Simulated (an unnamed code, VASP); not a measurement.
# Cross-check of PbF2 between VASP and the unnamed code, part 2 of 2

Wanted: the spread between two codes on one cell, functional and k mesh. Of the first pair: The structure shown is the end of the unnamed-code relaxation below.

VASP 6.6.1 and the unnamed code.

So far. Step 3 (VASP: single point, PBEsol, relaxed cell, pair 1): The run ends at a pressure of -0.03 GPa, with forces up to 0.0076 eV/Å.

**5. The unnamed code: relaxation, PBEsol**

Level of this step: the unnamed code beside VASP: Kohn-Sham DFT, plane waves, PBEsol (unnamed code).

The two programs are compared at the cell with which this relaxation starts, whose forces are those of its first step.

The structure compared here is the start of the unnamed-code relaxation; VASP solves that cell, so the two are compared at the walk's first step.

input.yaml

```yaml
crystal:
  lattice:
    - [3.6, 0.0, 0.0]
    - [-1.8, 3.11769, 0.0]
    - [0.0, 0.0, 20.0]
  atoms:
    - { symbol: Pb, position: [0.0, 0.0, 0.5] }
    - { symbol: F, position: [0.333333, 0.666667, 0.5475] }
    - { symbol: F, position: [0.666667, 0.333333, 0.4525] }
  periodic: [true, true, false]
kpoints:
  mp_grid: { grid: [6, 6, 1] }
hamiltonian:
  xc: pbesol
scf:
  occupations: { method: gaussian, width: 0.1 }
output:
  forces: true
  stress: true
  eigenvalues: true
relax:
  adjacent_minimum: "off"
  f_tol: 0.05
  max_steps: 80
  cell: { stress_2d_tol: 0.02 }
```

Started as:

```
$ dft run input.yaml --threads 8 --pin off --max-ram 14336MiB --backend cpu --events-out ev --progress --plain --runs-dir out
```

Numbers of over 12 decimals in the logs are rounded to 6 here.

Log:

```text
[...]
° read free of the cell's end (the report's vacuum.weakly_bound_levels)
--- Relaxed structure (9 steps of the walk, 9 accepted, 3 SCFs on fresh bases) ---
[...]
cell:  # Å, volume = 367.5896 Å³
    - [3.921586, 0.0, 0]
    - [-1.960793, 3.396193, 0]
    - [0, 0, 27.6]
  atoms:
    - { symbol: Pb, position: [0, 0, 0.362319] }
    - { symbol: F, position: [0.333333, 0.666667, 0.398090] }
    - { symbol: F, position: [0.666667, 0.333333, 0.326548] }
[key lines of the parts left out:]
SCF converged after 6 iterations
Free energy (F): -13356.747074 eV
Fermi energy:    -5.181641 eV
P = ½ c Tr σ = 0.0054 N/m
```

Elapsed: 6.7 s, on 8 threads of Intel Xeon Platinum 8488C (Sapphire Rapids), shared host; peak memory 0.73 GiB.

**6. VASP: single point, PBEsol, start cell, pair 2**

The same cell, functional, mesh and smearing now go to VASP, with its own data sets.

INCAR

```
SYSTEM = PbF2
PREC = Accurate
ENCUT = 520
EDIFF = 1E-06
NELM = 120
ISMEAR = 0
SIGMA = 0.1
LREAL = .FALSE.
ALGO = Normal
GGA = PS
NBANDS = 20
LORBIT = 11
LWAVE = .FALSE.
LCHARG = .FALSE.
ISIF = 2
LDIPOL = .TRUE.
IDIPOL = 3
DIPOL = 0.5 0.5 0.362
LVHAR = .TRUE.
LASPH = .TRUE.
GGA_COMPAT = .FALSE.
EFERMI = MIDGAP
NELMDL = -8
KPAR = 2
```

POSCAR

```
PbF2
1.0
    3.5999990000      0.0000000000      0.0000000000
   -1.8000000000      3.1176910000      0.0000000000
    0.0000000000      0.0000000000     27.6000000000
Pb F
1 2
Direct
    0.0000000000      0.0000000000      0.3623188406
    0.3333333190      0.6666664528      0.3967391304
    0.6666667984      0.3333332264      0.3278985507
```

KPOINTS

```
Automatic mesh
0
Gamma
6 6 1
0 0 0
```

PAW data sets: Pb_d and F (PBE family, release 64).

Started as:

```
$ mpirun -np 2 vasp_std
```

Log:

```text
[banner, memory and clock lines left out]
running    2 mpi-ranks, on    1 nodes
[...]
[... a notice as in an earlier step ...]

 LDA part: xc-table for (Slater+PW92), standard interpolation
 POSCAR, INCAR and KPOINTS ok, starting setup
[...]
entering main loop
       N       E                     dE             d eps       ncg     rms          rms(c)
DAV:   1     0.328381298418E+03    0.32838E+03   -0.11080E+04   288   0.106E+03
DAV:   2     0.276264422580E+02   -0.30075E+03   -0.29206E+03   408   0.308E+02
DAV:   3    -0.137073026258E+02   -0.41334E+02   -0.41185E+02   332   0.144E+02
DAV:   4    -0.152548892506E+02   -0.15476E+01   -0.15462E+01   396   0.406E+01
[...]
DAV:  22    -0.136648982400E+02   -0.31899E-05   -0.10450E-07   296   0.197E-03    0.413E-04
DAV:  23    -0.136649010107E+02   -0.27707E-05   -0.35662E-08   264   0.988E-04    0.739E-05
DAV:  24    -0.136649014883E+02   -0.47767E-06   -0.27638E-09   248   0.586E-04
   1 F= -.13664901E+02 E0= -.13664901E+02  d E =-.415115E-71
```

OUTCAR, selected parts (step 6):

```text
  Total        9.1192845      9.1192869      3.2263813     -0.0000015      0.0000000     -0.0000000
  in kB       47.1657576     47.1657701     16.6871334     -0.0000076      0.0000000     -0.0000000
  external PRESSURE =      37.0062204 kB  Pullay stress =       0.0000000 kB

 POSITION                                       TOTAL-FORCE (eV/Angst)
 -----------------------------------------------------------------------------------
      0.00000      0.00000     10.00000        -0.000000     -0.000000     -0.000000
      0.00000      2.07846     10.95000        -0.000000      0.000000      1.755801
      1.80000      1.03923      9.05000         0.000000     -0.000000     -1.755801
 -----------------------------------------------------------------------------------
    total drift:                               -0.001798      0.001798     -0.000190

  FREE ENERGIE OF THE ION-ELECTRON SYSTEM (eV)
  ---------------------------------------------------
  free  energy   TOTEN  =       -13.6649014883 eV

  energy  without entropy=      -13.6649014883  energy(sigma->0) =      -13.66490149

[... 3 further parts left out ...]
[key lines of the parts left out:]
E-fermi :  -2.8311
```

The run ends at a pressure of 3.70 GPa, with forces up to 1.8 eV/Å.

**7. Comparison**

What differs besides the data sets and the points named for the pairs above, as far as they apply: the unnamed code takes its cutoff from its data sets, VASP runs at 520 eV. Total energies have different zeros and are not compared.

Forces (eV/Å; atoms numbered as in POSCAR):

```
atom       unnamed x, y, z          VASP x, y, z
 Pb1   0.000, 0.000, 0.000   0.000, 0.000, 0.000
  F2   0.000, 0.000, 1.735   0.000, 0.000, 1.756
  F3  0.000, 0.000, -1.735  0.000, 0.000, -1.756
```

The forces differ by 10.0 meV/Å r.m.s., which is 1.2 % of the r.m.s. force of 0.828 eV/Å (both taken over all components). Where the cell holds vacuum, a pressure given here is an average over it and none of the material.

**8. The unnamed code: relaxation, PBEsol**

The two programs are compared at the cell with which this relaxation starts, whose forces are those of its first step. This pair takes another cell of the material, with 9 atoms against 3 for the pair before.

The structure compared here is the start of the unnamed-code relaxation; VASP solves that cell, so the two are compared at the walk's first step.

input.yaml

```yaml
crystal:
  lattice:
    - [5.8826923539, 3.3963740141, 0.0]
    - [0.0, 6.7927480282, 0.0]
    - [0.0, 0.0, 27.6]
  atoms:
    - { symbol: Pb, position: [1.439e-07, 0.9999998561, 0.3692444101] }
    - { symbol: Pb, position: [0.3333333333, 0.3333333333, 0.362319074] }
    - { symbol: Pb, position: [0.6666665228, 0.6666668105, 0.3553932889] }
    - { symbol: F, position: [-0.0271993252, 0.3877287275, 0.3980906114] }
    - { symbol: F, position: [0.3877287276, 0.6394700915, 0.3980907954] }
    - { symbol: F, position: [0.6394666512, 0.9728031542, 0.3980907034] }
    - { symbol: F, position: [0.2789379391, 1.0271963654, 0.3265468858] }
    - { symbol: F, position: [0.6938632419, 0.2789379391, 0.3265470698] }
    - { symbol: F, position: [1.0271968458, 0.6938666821, 0.3265469778] }
  periodic: [true, true, false]
kpoints:
  mp_grid: { grid: [6, 6, 1] }
hamiltonian:
  xc: pbesol
scf:
  occupations: { method: fixed }
output:
  forces: true
  stress: true
  eigenvalues: true
  write_density: true
  write_potential: true
  elf: true
  volumetric_format: npy
relax:
  adjacent_minimum: "off"
  f_tol: 0.002
  max_steps: 120
  cell: { stress_2d_tol: 0.005 }
```

Started as:

```
$ dft run input.yaml --threads 8 --pin off --max-ram 14336MiB --backend cpu --events-out ev --progress --plain --runs-dir out
```

Log:

```text
[...]
Crystal: 9 atoms, lattice volume = 1102.886 Å³
Basis set: ecut = 420 eV, 21585 PW (Γ), exchange–correlation on 96×96×384 points (8 copies of the dense FFT grid, shifted against one another)
Bands: 51, of which v1, the nominal top of the filled ones, is band 42 counted from 1 (41 counted from 0)
Symmetry: 6 space group operations
[...]
- { symbol: Pb, position: [0.333333, 0.333333, 0.362319] }
    - { symbol: Pb, position: [0.666667, 0.666667, 0.343384] }
    - { symbol: F, position: [-0.042149, 0.405981, 0.394763] }
    - { symbol: F, position: [0.405981, 0.636168, 0.394763] }
    - { symbol: F, position: [0.636168, 0.957851, 0.394763] }
    - { symbol: F, position: [0.260686, 1.030499, 0.329874] }
    - { symbol: F, position: [0.708816, 0.260686, 0.329874] }
    - { symbol: F, position: [1.030499, 0.708816, 0.329874] }
[key lines of the parts left out:]
SCF converged after 8 iterations
Free energy (F): -40070.493179 eV
Fermi energy:    -6.860012 eV
P = ½ c Tr σ = -0.0003 N/m
```

Elapsed: 61 s, on 8 threads of Intel Xeon Platinum 8488C (Sapphire Rapids), shared host; peak memory 2.6 GiB.

**9. VASP: single point, PBEsol, start cell, pair 3**

The same cell, functional and mesh now go to VASP, with its own data sets.

INCAR, as its differences from that of step 6:

```diff
@@ -6,3 +6,3 @@
 ISMEAR = 0
-SIGMA = 0.1
+SIGMA = 0.01
 LREAL = .FALSE.
@@ -10,3 +10,3 @@
 GGA = PS
-NBANDS = 20
+NBANDS = 52
 LORBIT = 11
```

POSCAR

```
PbF2
1.0
    5.8826920000      3.3963740000      0.0000000000
    0.0000000000      6.7927480000      0.0000000000
    0.0000000000      0.0000000000     27.6000000000
Pb F
3 6
Direct
    0.0000000000      0.0000000000      0.3692444203
    0.3333332767      0.3333333617      0.3623188768
    0.6666667233      0.6666666383      0.3553932971
    0.9728015677      0.3877292442      0.3980907246
    0.3877292913      0.6394692275      0.3980907246
    0.6394693110      0.9728015905      0.3980907246
    0.2789374320      0.0271974109      0.3265469928
    0.6938651556      0.2789373941      0.3265469928
    0.0271975823      0.6938651100      0.3265469928
```

KPOINTS is that of step 6.

Started as:

```
$ mpirun -np 2 vasp_std
```

Log:

```text
[banner, memory and clock lines left out]
running    2 mpi-ranks, on    1 nodes
[...]
[... a notice as in an earlier step ...]

 LDA part: xc-table for (Slater+PW92), standard interpolation
 POSCAR, INCAR and KPOINTS ok, starting setup
[...]
entering main loop
       N       E                     dE             d eps       ncg     rms          rms(c)
DAV:   1     0.925799631072E+03    0.92580E+03   -0.32266E+04  1056   0.119E+03
DAV:   2     0.148661063230E+03   -0.77714E+03   -0.75421E+03  1152   0.335E+02
DAV:   3    -0.403487300036E+02   -0.18901E+03   -0.18744E+03  1072   0.182E+02
DAV:   4    -0.488088507775E+02   -0.84601E+01   -0.84149E+01  1044   0.486E+01
[...]
DAV:  24    -0.434191916276E+02   -0.71880E-05   -0.22499E-07   636   0.182E-03    0.141E-04
DAV:  25    -0.434191931712E+02   -0.15437E-05   -0.66914E-08   688   0.185E-03    0.141E-04
DAV:  26    -0.434191939384E+02   -0.76712E-06   -0.36473E-08   636   0.835E-04
   1 F= -.43419194E+02 E0= -.43419194E+02  d E =0.000000E+00
```

From OUTCAR (step 9):

```text
  Total       -1.0334865     -1.0334866     -0.4850858      0.0000000     -0.0000000      0.0000000
  in kB       -1.5013595     -1.5013597     -0.7046906      0.0000001     -0.0000000      0.0000000
  external PRESSURE =      -1.2358033 kB  Pullay stress =       0.0000000 kB

 POSITION                                       TOTAL-FORCE (eV/Angst)
 -----------------------------------------------------------------------------------
      0.00000      0.00000     10.19115         0.000000      0.000000      0.398984
      1.96090      3.39637     10.00000         0.000000      0.000000     -0.000000
      3.92179      6.79275      9.80885         0.000000      0.000000     -0.398984
      5.72269      5.93774     10.98730         0.101441     -0.002632     -0.052928
      2.28089      5.66063     10.98730        -0.053000     -0.086534     -0.052928
      3.76180      8.77987     10.98730        -0.048441      0.089167     -0.052928
      1.64090      1.13212      9.01270         0.053000      0.086534      0.052928
      4.08179      4.25138      9.01270        -0.101441      0.002632      0.052928
      0.15999      4.80562      9.01270         0.048441     -0.089167      0.052928
 -----------------------------------------------------------------------------------
    total drift:                               -0.003728     -0.001818      0.000113

  FREE ENERGIE OF THE ION-ELECTRON SYSTEM (eV)
  ---------------------------------------------------
  free  energy   TOTEN  =       -43.4191939384 eV

  energy  without entropy=      -43.4191939384  energy(sigma->0) =      -43.41919394

[... 3 further parts left out ...]
[key lines of the parts left out:]
E-fermi :  -3.9910
```

The run ends at a pressure of -0.12 GPa, with forces up to 0.40 eV/Å.

**10. Differences**

What differs besides the data sets and the points named for the pairs above, as far as they apply: fixed occupations in the unnamed code, narrow Gaussian smearing in VASP. Total energies have different zeros and are not compared.

Forces (eV/Å; atoms numbered as in POSCAR):

```
atom         unnamed x, y, z            VASP x, y, z
 Pb1     0.000, 0.000, 0.366     0.000, 0.000, 0.399
 Pb2     0.000, 0.000, 0.000     0.000, 0.000, 0.000
 Pb3    0.000, 0.000, -0.366    0.000, 0.000, -0.399
  F4    0.088, 0.007, -0.066   0.101, -0.003, -0.053
  F5  -0.038, -0.080, -0.066  -0.053, -0.087, -0.053
  F6   -0.050, 0.073, -0.066   -0.048, 0.089, -0.053
  F7     0.038, 0.080, 0.066     0.053, 0.087, 0.053
  F8   -0.088, -0.007, 0.066    -0.101, 0.003, 0.053
  F9    0.050, -0.073, 0.066    0.048, -0.089, 0.053
```

The forces differ by 13 meV/Å r.m.s., which is 10.9 % of the r.m.s. force of 0.121 eV/Å (both taken over all components). Where the cell holds vacuum, a pressure given here is an average over it and none of the material.

**11. Summary of results**

```yaml
difference_in_gap_on_the_k_mesh_single_point_pbesol_relaxed_cell_pair_1: 0.0012 eV
r_m_s_force_difference_single_point_pbesol_start_cell_pair_2: 1.2 % of the r.m.s. force
r_m_s_force_difference_single_point_pbesol_start_cell_pair_3: 13 meV/Å
```

**Reading.** The r.m.s. force difference is 13 meV/Å (single point, PBEsol, start cell, pair 3), beyond the 12 meV/Å picked in this series as the mark of a large difference. What causes the difference of the single point, PBEsol, start cell, pair 3 pair stays open here. 4 further pairs of this series are not shown here. How closely two codes agree says nothing of how well the functional describes the real material.

[Lines on the potential files, build, host, timing and source positions are cut from VASP's logs without a mark.]

[Logs are printed without paths, hosts, clocks, repeated set-up lines and the standing remarks that a program may print on its own settings, such as how far it seeks lower states.]

[Hosts, paths, dates, database ids (printed as entryN), source tags and the programs' standing remarks are cut or masked in the printed files.]

[VASP runs that did not converge can be left out without a line of their own.]
